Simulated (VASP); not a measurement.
Level of theory: HSE06 screened hybrid, VASP's PBE PAW potentials (set 64) (plane waves; VASP 6.6.1).

The input files of a VASP run:

File KPOINTS:
```
Automatic mesh
0
Gamma
1 1 1
0 0 0
```

POSCAR:
```
Ti24O47
1
    9.3140107706     0.0000000000     0.0000000000
    0.0000000000     9.3140107706     0.0000000000
    0.0000000000     0.0000000000     8.9087617587
Ti O
24 47
Direct
  0.2542116544   0.2445702490   0.9943067052
  0.9919906440   0.0069655231   0.1634435747
  0.2538763256   0.2474377668   0.3276515161
  0.9930616790   0.0080771305   0.5050218223
  0.2564832828   0.2467017777   0.6606720254
  0.0081193606   0.9931387598   0.8339338557
  0.2466130787   0.7490616143   0.0015306304
  0.0010813643   0.4954296653   0.1617308657
  0.2279005421   0.7729588652   0.3334410528
  0.9986111027   0.4940819300   0.4941267159
  0.2465125222   0.7481731103   0.6635711101
  0.0015901987   0.4932013849   0.8276799535
  0.7538809990   0.2431132860   0.9959643653
  0.5012446253   0.9954189692   0.1613743566
  0.7487431821   0.2500307416   0.3306215633
  0.5011388857   0.9963636783   0.4937750569
  0.7531964014   0.2417069902   0.6666654410
  0.4998574480   0.9914374538   0.8274408637
  0.7551924537   0.7455664484   0.9943586674
  0.5159162549   0.4845034791   0.1490328074
  0.7536120755   0.7467006180   0.3283749669
  0.5174066094   0.4844401690   0.5206833681
  0.7552547759   0.7455935944   0.6617367608
  0.4872947680   0.5121771979   0.8346603480
  0.3480386955   0.3547355159   0.1711054809
  0.1508970310   0.1546198222   0.1680040190
  0.4003658201   0.0981516951   0.0036385407
  0.0968101211   0.4033223887   0.0015499698
  0.3478677382   0.3548003392   0.4999029074
  0.1511073481   0.1546168901   0.5024571557
  0.3993589533   0.0981730138   0.3363695012
  0.0943659857   0.4014033692   0.3345908582
  0.3472663482   0.3504303377   0.8355113135
  0.1516606351   0.1530649640   0.8345097497
  0.4010484444   0.0983324216   0.6690048850
  0.0971813215   0.4035161313   0.6670408928
  0.3524964170   0.8423760701   0.1737565744
  0.1593109548   0.6496202521   0.1738515995
  0.4036387540   0.5972275661   0.0083043273
  0.0997640033   0.9010271057   0.0057318703
  0.3520145370   0.8419724994   0.4967030395
  0.1596616243   0.6496914291   0.4958982026
  0.0911349964   0.9101897541   0.3348461358
  0.3503773705   0.8446848737   0.8354860940
  0.1563237266   0.6509439748   0.8352827852
  0.4036813223   0.5970066084   0.6617305984
  0.0998750606   0.9006159307   0.6640644333
  0.8439961808   0.3525090669   0.1686309503
  0.6489328949   0.1576905907   0.1682155761
  0.9016265886   0.0993560214   0.9979628767
  0.6005917011   0.4004938684   0.9915090242
  0.8437519528   0.3522409013   0.5025727789
  0.6488274386   0.1576918268   0.5019317676
  0.8973461908   0.1033797514   0.3349084700
  0.5888853576   0.4123283315   0.3349360529
  0.8485089922   0.3490073457   0.8352080450
  0.6522583912   0.1527307533   0.8351442252
  0.9016823168   0.0989840331   0.6719051300
  0.6008950800   0.4004962686   0.6792822273
  0.8464023802   0.8501221921   0.1680539789
  0.6461573349   0.6531592306   0.1711409810
  0.9033024094   0.6010210408   0.0036547668
  0.5982601334   0.9045838649   0.0014827655
  0.8464820776   0.8499345527   0.5021855005
  0.6464417938   0.6537355825   0.4997881871
  0.9032792447   0.6020968719   0.3362461843
  0.6005313761   0.9074835809   0.3345233361
  0.8475628142   0.8490911723   0.8348558494
  0.6506411144   0.6537636615   0.8351876204
  0.9034311971   0.6006248811   0.6689853927
  0.5980615958   0.9043772537   0.6669859854
```

INCAR:
```
SYSTEM = Ti24O47
PREC = Normal
ENCUT = 400
EDIFF = 1E-5
NELM = 50
ALGO = Normal
LREAL = Auto
LASPH = .TRUE.
ISMEAR = 0
SIGMA = 0.05
GGA = PE
LMAXMIX = 4
LWAVE = .FALSE.
LCHARG = .FALSE.
NELMIN = 4
ISYM = 0
NELECT = 377.0
ISPIN = 2
NUPDOWN = 1
LORBIT = 10
HFSCREEN = 0.2
AEXX = 0.25
LHFCALC = .TRUE.
PRECFOCK = Fast
ISIF = 0
```

POTCAR, in this order: Ti O (PBE.64 set). Program: vasp_gam. Read from the step before: WAVECAR. The INCAR's line for the spin-polarised start is left out here.

Output of the run:

File OUTCAR:
```
 ion  position               nearest neighbor table
   1  0.254  0.245  0.994-  34 1.91  27 1.93  33 1.93  26 2.01  25 2.07  28 2.08   3 2.97   5 2.97
 Subroutine IBZKPT returns following result:
 Found      1 irreducible k-points:

 Following reciprocal coordinates:
            Coordinates               Weight
  0.000000  0.000000  0.000000      1.000000
 Subroutine IBZKPT_HF returns following result:
   k-points           NKPTS =      1   k-points in BZ     NKDIM =      1   number of bands    NBANDS=    228
   number of dos      NEDOS =    301   number of ions     NIONS =     71
   total plane-waves  NPLWV = 110592
   dimension x,y,z NGX =    48 NGY =   48 NGZ =   48
   dimension x,y,z NGXF=    96 NGYF=   96 NGZF=   96
   ions per type =              24  47
   PREC   = normal    normal or accurate (medium, high low for compatibility)
   ISTART =      1    job   : 0-new  1-cont  2-samecut
   ICHARG =      0    charge: 1-file 2-atom 10-const
   ISPIN  =      2    spin polarized calculation?
   LNONCOLLINEAR =      F non collinear calculations
   LSORBIT =      F    spin-orbit coupling
   INIWAV =      1    electr: 0-lowe 1-rand  2-diag
   ENCUT  =  400.0 eV  29.40 Ry    5.42 a.u.  15.19 15.19 14.53*2*pi/ulx,y,z
   NELM   =     50;   NELMIN=  4; NELMDL=  0     # of ELM steps
   EDIFF  = 0.1E-04   stopping-criterion for ELM
   LREAL  =      T    real-space projection
   NLSPLINE    = F    spline interpolate recip. space projectors
   LMAXMIX     =    4 max onsite mixed and CHGCAR
   VOSKOWN=      0    Vosko Wilk Nusair interpolation
   EDIFFG = 0.1E-03   stopping-criterion for IOM
   NSW    =      0    number of steps for IOM
   NBLOCK =      1;   KBLOCK =      1    inner block; outer block
   IBRION =     -1    ionic relax: 0-MD 1-quasi-New 2-CG
   NFREE  =      0    steps in history (QN), initial steepest desc. (CG)
   ISIF   =      0    stress and relaxation
   ISYM   =      0    0-nonsym 1-usesym 2-fastsym
   TEIN   =    0.0    initial temperature
   TEBEG  =    0.0;   TEEND  =   0.0 temperature during run
   SMASS  =  -3.00    Nose mass-parameter (am)
   PSTRESS=    0.0 pullay stress
...
```

**OSZICAR**
```
       N       E                     dE             d eps       ncg     rms          rms(c)
DAV:   1    -0.776742543045E+03   -0.77674E+03   -0.60574E+01   912   0.261E+01    0.213E+01
DAV:   2    -0.772845742276E+03    0.38968E+01   -0.13437E+01  1024   0.111E+01    0.615E+00
DAV:   3    -0.773206854472E+03   -0.36111E+00   -0.39737E+00  1224   0.531E+00    0.367E+00
DAV:   4    -0.773009167566E+03    0.19769E+00   -0.97302E-01  1224   0.247E+00    0.106E+00
DAV:   5    -0.773038951127E+03   -0.29784E-01   -0.17656E-01  1072   0.939E-01    0.772E-01
DAV:   6    -0.773028975842E+03    0.99753E-02   -0.61524E-02  1264   0.705E-01    0.370E-01
DAV:   7    -0.773030341881E+03   -0.13660E-02   -0.69105E-03  1192   0.221E-01    0.262E-01
DAV:   8    -0.773029860121E+03    0.48176E-03   -0.48852E-03  1272   0.185E-01    0.101E-01
DAV:   9    -0.773029880314E+03   -0.20192E-04   -0.60546E-04  1272   0.737E-02    0.660E-02
DAV:  10    -0.773029874177E+03    0.61367E-05   -0.39734E-04  1280   0.526E-02    0.468E-02
DAV:  11    -0.773029875668E+03   -0.14914E-05   -0.10256E-04  1224   0.316E-02    0.239E-02
DAV:  12    -0.773029880437E+03   -0.47686E-05   -0.66856E-05  1072   0.216E-02
   1 F= -.77302988E+03 E0= -.77302988E+03  d E =-.199840E-12  mag=     1.0000
```

### OUTCAR
```
------------------------ aborting loop because EDIFF is reached ----------------------------------------
  volume of cell :      772.84
      direct lattice vectors                 reciprocal lattice vectors
     9.314010771  0.000000000  0.000000000     0.107365132  0.000000000  0.000000000
     0.000000000  9.314010771  0.000000000     0.000000000  0.107365132  0.000000000
     0.000000000  0.000000000  8.908761759     0.000000000  0.000000000  0.112249045
 POSITION                                       TOTAL-FORCE (eV/Angst)
 -----------------------------------------------------------------------------------
      2.36773      2.27793      8.85804        -0.222295     -0.238629     -0.134807
      9.23941      0.06488      1.45608         0.038378     -0.017373     -0.231533
      2.36461      2.30464      2.91897        -0.145819     -0.182517     -0.095112
      9.24939      0.07523      4.49912         0.048383     -0.034366      0.293808
      2.38889      2.29778      5.88577        -0.224501     -0.235279     -0.043730
      0.07562      9.25011      7.42932        -0.095321      0.082869     -0.007871
      2.29696      6.97677      0.01364        -0.377908      0.374732     -0.022201
      0.01007      4.61444      1.44082        -0.041211     -0.015140     -0.093327
      2.12267      7.19935      2.97055        -0.499095      0.464150     -0.022693
      9.30107      4.60188      4.40206        -0.042574     -0.033870     -0.023192
      2.29602      6.96849      5.91160        -0.415374      0.387575     -0.014437
      0.01481      4.59368      7.37360        -0.064815     -0.039382     -0.040884
      7.02166      2.26436      8.87281         0.377012     -0.405254     -0.129953
      4.66860      9.27134      1.43765         0.001726     -0.017779     -0.097867
      6.97380      2.32879      2.94543         0.374831     -0.394568     -0.056167
      4.66761      9.28014      4.39892         0.020887      0.003351     -0.041372
      7.01528      2.25126      5.93916         0.418527     -0.441700      0.053802
      4.65568      9.23426      7.37147        -0.027475     -0.025486     -0.030651
      7.03387      6.94421      8.85850         0.232405      0.218136     -0.169157
      4.80525      4.51267      1.32770         0.238046     -0.216330     -0.312821
      7.01915      6.95478      2.92541         0.190638      0.150139     -0.083711
      4.81913      4.51208      4.63864         0.241252     -0.228982      0.314978
      7.03445      6.94447      5.89526         0.241470      0.227877     -0.010975
      4.53867      4.77042      7.43579        -0.085132      0.116680      0.052965
      3.24164      3.30401      1.52434         0.009965     -0.111877      0.043009
      1.40546      1.44013      1.49671         0.401033      0.371888      0.069225
      3.72901      0.91419      0.03241         0.116653     -0.096621      0.012609
      0.90169      3.75655      0.01381        -0.187289      0.210682      0.055781
      3.24004      3.30461      4.45352         0.033753     -0.109440      0.068249
      1.40742      1.44010      4.47627         0.425999      0.387980      0.059718
      3.71963      0.91438      2.99664         0.129925     -0.098007      0.003173
      0.87893      3.73868      2.98079        -0.157348      0.196347      0.037899
      3.23444      3.26391      7.44337        -0.055247     -0.014519      0.010902
      1.41257      1.42565      7.43445         0.579789      0.479209      0.106467
      3.73537      0.91587      5.96001         0.093919     -0.081562     -0.027023
      0.90515      3.75835      5.94251        -0.188295      0.206713      0.047075
      3.28316      7.84590      1.54796        -0.185324     -0.093539      0.000183
      1.48382      6.05057      1.54880         0.132422      0.224850     -0.034415
      3.75950      5.56258      0.07398         0.385258     -0.393689     -0.243335
      0.92920      8.39218      0.05106         0.311508     -0.335896      0.141878
      3.27867      7.84214      4.42501        -0.169357     -0.082308     -0.011123
      1.48709      6.05123      4.41784         0.137579      0.234283      0.041834
      0.84883      8.47752      2.98306         0.372365     -0.378677     -0.043584
      3.26342      7.86740      7.44315        -0.078303     -0.137579     -0.006361
      1.45600      6.06290      7.44134         0.211901      0.146143     -0.009263
      3.75989      5.56053      5.89520         0.409431     -0.405961      0.219474
      0.93024      8.38835      5.91599         0.343814     -0.368559     -0.129430
      7.86099      3.28327      1.50229        -0.119846     -0.121644      0.032665
      6.04417      1.46873      1.49859         0.174236      0.168373      0.025133
      8.39776      0.92540      8.89061        -0.285108      0.271420      0.262432
      5.59392      3.73020      8.83312        -0.403792      0.402621      0.316929
      7.85871      3.28078      4.47730        -0.103911     -0.100864     -0.027695
      6.04319      1.46874      4.47159         0.164735      0.158603      0.005013
      8.35789      0.96288      2.98362        -0.264634      0.259272     -0.043439
      5.48488      3.84043      2.98387        -0.196530      0.198169      0.052181
      7.90302      3.25066      7.44067        -0.132977     -0.142091      0.012357
      6.07514      1.42254      7.44010         0.202921      0.208357     -0.006669
      8.39828      0.92194      5.98584        -0.367766      0.343842     -0.233834
      5.59674      3.73023      6.05156        -0.412962      0.409124     -0.351808
      7.88340      7.91805      1.49715        -0.352468     -0.382584      0.070930
      6.01832      6.08353      1.52465         0.112883     -0.013029      0.041044
      8.41337      5.59792      0.03256         0.073555     -0.142089      0.016919
      5.57220      8.42530      0.01321        -0.258640      0.181872      0.064362
      7.88414      7.91630      4.47385        -0.367361     -0.409310      0.062367
      6.02097      6.08890      4.45249         0.087905     -0.065011      0.065792
      8.41315      5.60794      2.99554         0.077122     -0.162770      0.005544
      5.59336      8.45231      2.98019        -0.260479      0.145030      0.049473
      7.89421      7.90844      7.43753        -0.443623     -0.548885      0.063236
      6.06008      6.08916      7.44049         0.015888      0.054214      0.035946
      8.41457      5.59423      5.95983         0.055308     -0.126353     -0.028374
      5.57035      8.42338      5.94202        -0.250636      0.165019      0.043460
 -----------------------------------------------------------------------------------
    total drift:                                0.015169     -0.112791     -0.243154
  FREE ENERGIE OF THE ION-ELECTRON SYSTEM (eV)
  ---------------------------------------------------
  free  energy   TOTEN  =      -773.0298804369 eV

  energy  without entropy=     -773.0298804369  energy(sigma->0) =     -773.02988044

  exchange ACFDT corr.  =         0.00000000  see jH, gK, PRB 81, 115126

 total charge

# of ion       s       p       d       tot
------------------------------------------
    1        0.551   1.078   2.416   4.045
    2        0.549   1.055   2.460   4.064
    3        0.553   1.086   2.414   4.053
    4        0.547   1.050   2.462   4.059
    5        0.550   1.079   2.407   4.036
    6        0.535   1.011   2.476   4.022
    7        0.548   1.079   2.392   4.020
    8        0.554   1.090   2.421   4.064
    9        0.592   1.077   2.636   4.304
   10        0.555   1.091   2.427   4.073
   11        0.548   1.079   2.393   4.020
   12        0.554   1.088   2.426   4.069
   13        0.564   1.108   2.459   4.131
   14        0.554   1.090   2.420   4.063
   15        0.552   1.081   2.416   4.049
   16        0.554   1.092   2.420   4.066
   17        0.563   1.107   2.456   4.127
...
```
(Selected blocks of OUTCAR.)

File OUTCAR:
```
 val. band max:        2.9663945412   @ k =   0.0000   0.0000   0.0000

 cond. band min:       3.7731776969   @ k =   0.0000   0.0000   0.0000


 Fermi energy:         3.2596376945

 spin component 1

 k-point     1 :       0.0000    0.0000    0.0000
  band No.  band energies     occupation
      1     -19.2416      1.00000
      2     -18.7880      1.00000
      3     -18.6027      1.00000
      4     -18.5564      1.00000
      5     -18.5463      1.00000
      6     -18.4937      1.00000
      7     -18.4659      1.00000
      8     -18.4201      1.00000
      9     -18.4018      1.00000
     10     -18.3918      1.00000
     11     -18.2473      1.00000
     12     -18.1334      1.00000
     13     -18.0754      1.00000
     14     -18.0638      1.00000
     15     -18.0438      1.00000
     16     -18.0228      1.00000
     17     -18.0101      1.00000
     18     -17.9998      1.00000
     19     -17.9770      1.00000
     20     -17.9702      1.00000
     21     -17.9176      1.00000
     22     -17.9035      1.00000
     23     -17.8879      1.00000
     24     -17.8659      1.00000
     25     -17.7801      1.00000
     26     -17.7719      1.00000
     27     -17.7622      1.00000
     28     -17.7593      1.00000
     29     -17.7406      1.00000
     30     -17.7308      1.00000
     31     -17.7266      1.00000
     32     -17.6860      1.00000
     33     -17.6832      1.00000
     34     -17.6638      1.00000
     35     -17.6518      1.00000
     36     -17.6499      1.00000
     37     -17.6449      1.00000
     38     -17.6132      1.00000
     39     -17.6016      1.00000
     40     -17.5916      1.00000
     41     -17.5718      1.00000
     42     -17.5556      1.00000
     43     -17.5404      1.00000
     44     -17.5361      1.00000
     45     -17.5082      1.00000
     46     -17.4395      1.00000
     47     -17.3817      1.00000
     48      -5.5251      1.00000
     49      -5.2932      1.00000
...
```

The run is a single static calculation: the atoms were not relaxed at this level, and forces of up to 0.76 eV/Å remain. The "val. band max" in the output is the level of the one unpaired electron, not the valence band edge of the host, so its distance to the "cond. band min" is not the host's band gap. The cell is charged, with a uniform compensating background. The supercell is sampled at Γ alone, which is coarse: total energies, pressure and levels can be off, energies of defects by several tenths of an eV. The run has a spin-polarised start.

The cell is a supercell of rutile TiO2 with one oxygen vacancy, charge +1. In this run the unpaired electron sits mostly on a row of three titanium atoms away from the vacancy (ions 2, 4 and 6), not on the vacancy's neighbours, so its level is not that of an electron bound at the vacancy. Other places for the electron were not compared here. The cell's shape comes from a PBE relaxation.
